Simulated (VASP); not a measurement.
Output of a VASP run:

### OSZICAR
```
       N       E                     dE             d eps       ncg     rms          rms(c)
DAV:   1     0.306373447747E+03    0.30637E+03   -0.15035E+04  4048   0.122E+03
DAV:   2    -0.468208453109E+00   -0.30684E+03   -0.29437E+03  4068   0.319E+02
DAV:   3    -0.354477676036E+02   -0.34980E+02   -0.32782E+02  5372   0.113E+02
DAV:   4    -0.372730782217E+02   -0.18253E+01   -0.17929E+01  5216   0.279E+01
DAV:   5    -0.373323426865E+02   -0.59264E-01   -0.59226E-01  5452   0.486E+00    0.348E+01
DAV:   6    -0.537990352837E+02   -0.16467E+02   -0.88277E+01  5596   0.142E+02    0.482E+01
DAV:   7    -0.347487303506E+02    0.19050E+02   -0.47769E+01  4928   0.139E+02    0.142E+01
DAV:   8    -0.361305888214E+02   -0.13819E+01   -0.95375E+00  5088   0.169E+01    0.594E+00
DAV:   9    -0.361062569642E+02    0.24332E-01   -0.52730E-01  5412   0.685E+00    0.301E+00
DAV:  10    -0.361070906592E+02   -0.83369E-03   -0.57096E-02  5432   0.196E+00    0.135E+00
DAV:  11    -0.361027857914E+02    0.43049E-02   -0.19090E-02  5736   0.184E+00    0.634E-01
DAV:  12    -0.361030267792E+02   -0.24099E-03   -0.26624E-03  5172   0.333E-01    0.376E-01
DAV:  13    -0.361034160570E+02   -0.38928E-03   -0.37833E-04  5776   0.182E-01    0.181E-01
DAV:  14    -0.361034270130E+02   -0.10956E-04   -0.84937E-05  6120   0.897E-02    0.886E-02
DAV:  15    -0.361034403460E+02   -0.13333E-04   -0.29942E-05  5324   0.429E-02    0.180E-02
DAV:  16    -0.361034414994E+02   -0.11534E-05   -0.27743E-06  3728   0.148E-02    0.104E-02
DAV:  17    -0.361034418851E+02   -0.38568E-06   -0.53117E-07  2632   0.891E-03
   1 F= -.36103442E+02 E0= -.36103442E+02  d E =-.361034E+02  mag=     0.0001
       N       E                     dE             d eps       ncg     rms          rms(c)
DAV:   1    -0.361130643166E+02   -0.96228E-02   -0.19459E-01  4808   0.500E+00    0.998E-01
DAV:   2    -0.361291159801E+02   -0.16052E-01   -0.13125E-01  5080   0.595E+00    0.135E+00
DAV:   3    -0.361043089043E+02    0.24807E-01   -0.64796E-02  4972   0.454E+00    0.295E-01
DAV:   4    -0.361037826792E+02    0.52623E-03   -0.76387E-03  4696   0.546E-01    0.142E-01
DAV:   5    -0.361036761190E+02    0.10656E-03   -0.29751E-04  6272   0.198E-01    0.817E-02
DAV:   6    -0.361036710170E+02    0.51019E-05   -0.73509E-05  6164   0.687E-02    0.250E-02
DAV:   7    -0.361036661351E+02    0.48819E-05   -0.19433E-05  5616   0.347E-02    0.132E-02
DAV:   8    -0.361036663929E+02   -0.25779E-06   -0.13108E-06  2628   0.142E-02
   2 F= -.36103666E+02 E0= -.36103666E+02  d E =-.224508E-03  mag=     0.0000
       N       E                     dE             d eps       ncg     rms          rms(c)
DAV:   1    -0.361056074223E+02   -0.19413E-02   -0.34149E-02  4800   0.209E+00    0.418E-01
DAV:   2    -0.361084855280E+02   -0.28781E-02   -0.23510E-02  5088   0.252E+00    0.572E-01
DAV:   3    -0.361040748031E+02    0.44107E-02   -0.11354E-02  4976   0.187E+00    0.125E-01
DAV:   4    -0.361039696985E+02    0.10510E-03   -0.12353E-03  4616   0.228E-01    0.564E-02
DAV:   5    -0.361039488731E+02    0.20825E-04   -0.52002E-05  6264   0.847E-02    0.296E-02
DAV:   6    -0.361039442604E+02    0.46127E-05   -0.10684E-05  6068   0.237E-02    0.929E-03
DAV:   7    -0.361039425678E+02    0.16925E-05   -0.30089E-06  3264   0.125E-02    0.621E-03
DAV:   8    -0.361039421552E+02    0.41263E-06   -0.47059E-07  2244   0.707E-03
   3 F= -.36103942E+02 E0= -.36103942E+02  d E =-.500270E-03  mag=     0.0000
```

### OUTCAR
```
------------------------ aborting loop because EDIFF is reached ----------------------------------------
  FORCE on cell =-STRESS in cart. coord.  units (eV):
  Direction    XX          YY          ZZ          XY          YZ          ZX
  --------------------------------------------------------------------------------------
  Total        0.0446569     -0.0203003      0.0237646      0.0000000      0.0000000      0.0000000
  in kB        0.8796377     -0.3998686      0.4681078      0.0000000      0.0000000      0.0000000
  external PRESSURE =       0.3159590 kB  Pullay stress =       0.0000000 kB
  volume of cell :       81.34
      direct lattice vectors                 reciprocal lattice vectors
     3.388914562  0.000000000  0.000000000     0.295079732  0.000000000  0.000000000
     0.000000000  4.437235431  0.000000000     0.000000000  0.225365549  0.000000000
     0.000000000 -0.000000000  5.409060498     0.000000000  0.000000000  0.184874989
  FREE ENERGIE OF THE ION-ELECTRON SYSTEM (eV)
  ---------------------------------------------------
  free  energy   TOTEN  =       -36.1039421552 eV

  energy  without entropy=      -36.1039421552  energy(sigma->0) =      -36.10394216

 total charge

# of ion       s       p       d       tot
------------------------------------------
    1        0.440   0.660   6.507   7.607
    2        0.440   0.660   6.507   7.607
    3        1.347   2.294   0.000   3.642
    4        1.347   2.294   0.000   3.642
    5        1.347   2.294   0.000   3.642
    6        1.347   2.294   0.000   3.642
--------------------------------------------------
tot          6.269  10.497  13.014  29.780

 magnetization (x)

# of ion       s       p       d       tot
------------------------------------------
    1       -0.000   0.000  -0.000  -0.000
    2       -0.000   0.000  -0.000  -0.000
    3       -0.000   0.000   0.000   0.000
    4       -0.000   0.000   0.000   0.000
    5       -0.000   0.000   0.000   0.000
    6       -0.000   0.000   0.000   0.000
--------------------------------------------------
tot         -0.000   0.000  -0.000  -0.000

 reached required accuracy - stopping structural energy minimisation
```
(Selected blocks of OUTCAR.)

### POSCAR
```
FeS2
1
    3.3922650429     0.0000000000     0.0000000000
    0.0000000000     4.4433511697     0.0000000000
    0.0000000000     0.0000000000     5.4159444310
Fe S
2 4
Direct
  1.0000000000   0.0000000000   0.0000000000
  0.5000000000   0.5000000000   0.5000000000
  1.0000000000   0.2055300519   0.3754977269
  0.5000000000   0.7055300519   0.1245022731
  0.5000000000   0.2944699481   0.8754977269
  1.0000000000   0.7944699481   0.6245022731
```

### Question
Reconstruct the remaining input files.

### Answer
Several could match; the one computed here: the input of the run itself, PBE GGA, plane waves, VASP's PBE PAW potentials (set 64).

INCAR:
```
SYSTEM = FeS2
PREC = Accurate
ENCUT = 400
EDIFF = 1E-6
NELM = 100
ALGO = Normal
LREAL = .FALSE.
LASPH = .TRUE.
ISMEAR = 0
SIGMA = 0.05
GGA = PE
LMAXMIX = 4
ISPIN = 2
MAGMOM = 4.0 4.0 0.0 0.0 0.0 0.0
LORBIT = 10
LWAVE = .FALSE.
LCHARG = .FALSE.
IBRION = 2
ISIF = 3
NSW = 60
EDIFFG = -0.02
```

### KPOINTS
```
Automatic mesh
0
Gamma
6 5 4
0 0 0
```

POTCAR, in this order: Fe S (PBE.64 set). Program: vasp_std.

The moments were started parallel, and other spin orders were not tried in this run.

The compound is FeS2 in the marcasite structure. This run relaxes it. Symmetry was kept, so distortions that lower it aren't found. The start is the result of an earlier pass.
